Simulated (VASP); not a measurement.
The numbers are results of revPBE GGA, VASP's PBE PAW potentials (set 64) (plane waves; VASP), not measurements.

VASP input:

**INCAR**
```
SYSTEM = MoSe2
PREC = Accurate; ENCUT = 520; LREAL = F
LASPH = T
EDIFF = 1E-7; NELM = 100; ALGO = Normal
LMAXMIX = 4
ISMEAR = 0; SIGMA = 0.05
GGA = RE
IBRION = 2; NSW = 30; ISIF = 4
EDIFFG = -0.01
LWAVE = F; LCHARG = F
```

POSCAR:
```
MoSe2
1.0
  1.6716581744  -2.8953973297   0.0000000000
  1.6716581744   2.8953973297   0.0000000000
  0.0000000000   0.0000000000  16.9229303105
Mo Se
2 4
Cart
  1.6716581744   0.9651343735   4.2307325776
  1.6716581744  -0.9651343735  12.6921977329
  1.6716581744   0.9651343735  14.3634044594
  1.6716581744  -0.9651343735   5.9019393041
  1.6716581744  -0.9651343735   2.5595258511
  1.6716581744   0.9651343735  11.0209910064
```

### KPOINTS
```
K-points
0
gamma
 8 8 2
0 0 0
```

POTCAR, in this order: Mo_sv Se (PBE.64 set). Program: vasp_std.

Output of the run:

### OSZICAR
```
       N       E                     dE             d eps       ncg     rms          rms(c)
DAV:   1     0.437424296801E+03    0.43742E+03   -0.28413E+04  1432   0.151E+03
DAV:   2    -0.134459271407E+02   -0.45087E+03   -0.44186E+03  1576   0.361E+02
DAV:   3    -0.392279066568E+02   -0.25782E+02   -0.25488E+02  1557   0.743E+01
DAV:   4    -0.399652116590E+02   -0.73731E+00   -0.73415E+00  1588   0.119E+01
DAV:   5    -0.399851820111E+02   -0.19970E-01   -0.19955E-01  1670   0.182E+00    0.231E+01
DAV:   6    -0.387891669305E+02    0.11960E+01   -0.18802E+01  1364   0.215E+01    0.749E+00
DAV:   7    -0.383009198442E+02    0.48825E+00   -0.11432E+01  1429   0.152E+01    0.648E+00
DAV:   8    -0.379373382773E+02    0.36358E+00   -0.15888E+00  1631   0.651E+00    0.148E+00
DAV:   9    -0.379376950462E+02   -0.35677E-03   -0.16562E-01  1649   0.192E+00    0.929E-01
DAV:  10    -0.379325857519E+02    0.51093E-02   -0.36366E-02  1688   0.103E+00    0.159E-01
DAV:  11    -0.379330234320E+02   -0.43768E-03   -0.20101E-03  1494   0.253E-01    0.590E-02
DAV:  12    -0.379331981311E+02   -0.17470E-03   -0.92695E-04  1444   0.184E-01    0.349E-02
DAV:  13    -0.379332350240E+02   -0.36893E-04   -0.19184E-04  1500   0.761E-02    0.136E-02
DAV:  14    -0.379332472868E+02   -0.12263E-04   -0.44199E-05  1677   0.396E-02    0.558E-03
DAV:  15    -0.379332472643E+02    0.22489E-07   -0.23439E-06  1491   0.739E-03    0.452E-03
DAV:  16    -0.379332476823E+02   -0.41798E-06   -0.12537E-06  1341   0.704E-03    0.974E-04
DAV:  17    -0.379332476672E+02    0.15011E-07   -0.79214E-08  1051   0.168E-03
   1 F= -.37933248E+02 E0= -.37933248E+02  d E =-.379332E+02
       N       E                     dE             d eps       ncg     rms          rms(c)
DAV:   1    -0.379333296760E+02   -0.81994E-04   -0.39161E-03  1352   0.364E-01    0.505E-02
DAV:   2    -0.379332987022E+02    0.30974E-04   -0.23373E-04  1498   0.821E-02    0.240E-02
DAV:   3    -0.379332903129E+02    0.83893E-05   -0.24989E-05  1665   0.289E-02    0.950E-03
DAV:   4    -0.379332878338E+02    0.24791E-05   -0.12119E-05  1592   0.161E-02    0.571E-03
DAV:   5    -0.379332874655E+02    0.36833E-06   -0.23265E-06  1502   0.725E-03    0.149E-03
DAV:   6    -0.379332874562E+02    0.92277E-08   -0.31837E-07  1229   0.287E-03
   2 F= -.37933287E+02 E0= -.37933287E+02  d E =-.397890E-04
```

**OUTCAR**
```
------------------------ aborting loop because EDIFF is reached ----------------------------------------
  FORCE on cell =-STRESS in cart. coord.  units (eV):
  Direction    XX          YY          ZZ          XY          YZ          ZX
  --------------------------------------------------------------------------------------
  Total        0.0146727      0.0146727      0.0672863      0.0000000     -0.0000000      0.0000000
  in kB        0.1435029      0.1435029      0.6580760      0.0000000     -0.0000000      0.0000000
  external PRESSURE =       0.3150273 kB  Pullay stress =       0.0000000 kB
  volume of cell :      163.82
      direct lattice vectors                 reciprocal lattice vectors
     1.671418130 -2.894981560  0.000000000     0.299147168 -0.172712672  0.000000000
     1.671418130  2.894981560  0.000000000     0.299147168  0.172712672  0.000000000
    -0.000000000  0.000000000 16.927791510    -0.000000000 -0.000000000  0.059074452
  FREE ENERGIE OF THE ION-ELECTRON SYSTEM (eV)
  ---------------------------------------------------
  free  energy   TOTEN  =       -37.9332874562 eV

  energy  without entropy=      -37.9332874562  energy(sigma->0) =      -37.93328746

 reached required accuracy - stopping structural energy minimisation
```
(Selected blocks of OUTCAR.)

File CONTCAR:
```
MoSe2
   1.00000000000000
     1.6714181298958459   -2.8949815602410682    0.0000000000000000
     1.6714181298958459    2.8949815602410682    0.0000000000000000
    -0.0000000000000000    0.0000000000000000   16.9277915102530301
  Mo              Se
     2     4
Direct
     0.3333330000000032    0.6666669999999968    0.2500000000000000
     0.6666669999999968    0.3333330000000032    0.7500000000000000
     0.3333330000000032    0.6666669999999968    0.8487191123628078
     0.6666669999999968    0.3333330000000032    0.3487191123628078
     0.6666669999999968    0.3333330000000032    0.1512808876371922
     0.3333330000000032    0.6666669999999968    0.6512808876371922
```

### OUTCAR
```
 val. band max:        3.0699484063   @ k =   0.3750   0.2500   0.0000

 cond. band min:       4.7004327613   @ k =   0.3750   0.2500   0.0000


 Fermi energy:         3.3184924587

 k-point     1 :       0.0000    0.0000    0.0000
  band No.  band energies     occupation
      1     -57.7083      2.00000
      2     -57.7083      2.00000
      3     -31.8335      2.00000
      4     -31.8335      2.00000
      5     -31.6966      2.00000
      6     -31.6966      2.00000
      7     -31.6966      2.00000
      8     -31.6966      2.00000
      9     -10.8923      2.00000
     10     -10.8877      2.00000
     11      -9.9123      2.00000
     12      -9.9045      2.00000
     13      -2.1495      2.00000
     14      -2.0835      2.00000
     15       1.0448      2.00000
     16       1.0448      2.00000
     17       1.0449      2.00000
     18       1.0449      2.00000
     19       1.2793      2.00000
     20       1.5667      2.00000
     21       1.9983      2.00000
     22       1.9983      2.00000
     23       1.9987      2.00000
     24       1.9988      2.00000
     25       2.8802      2.00000
     26       3.0578      2.00000
     27       5.9281      0.00000
     28       5.9281      0.00000
     29       5.9291      0.00000
     30       5.9292      0.00000
     31       6.1576      0.00000

 k-point     2 :       0.1250    0.0000    0.0000
  band No.  band energies     occupation
      1     -57.7054      2.00000
      2     -57.7054      2.00000
      3     -31.8268      2.00000
      4     -31.8268      2.00000
      5     -31.7294      2.00000
      6     -31.7294      2.00000
      7     -31.7042      2.00000
      8     -31.7042      2.00000
      9     -10.6947      2.00000
     10     -10.6902      2.00000
     11      -9.8040      2.00000
     12      -9.7967      2.00000
     13      -1.9066      2.00000
     14      -1.8413      2.00000
     15       0.5405      2.00000
     16       0.5413      2.00000
     17       0.7795      2.00000
...
```

Without a dispersion term in the relaxation, distances and binding between the weakly bound layers, chains or molecules are unreliable, and so is what depends on them.

The compound is MoSe2 in the 2H layered structure. This run relaxes it. Symmetry was kept, so distortions that lower it aren't found.
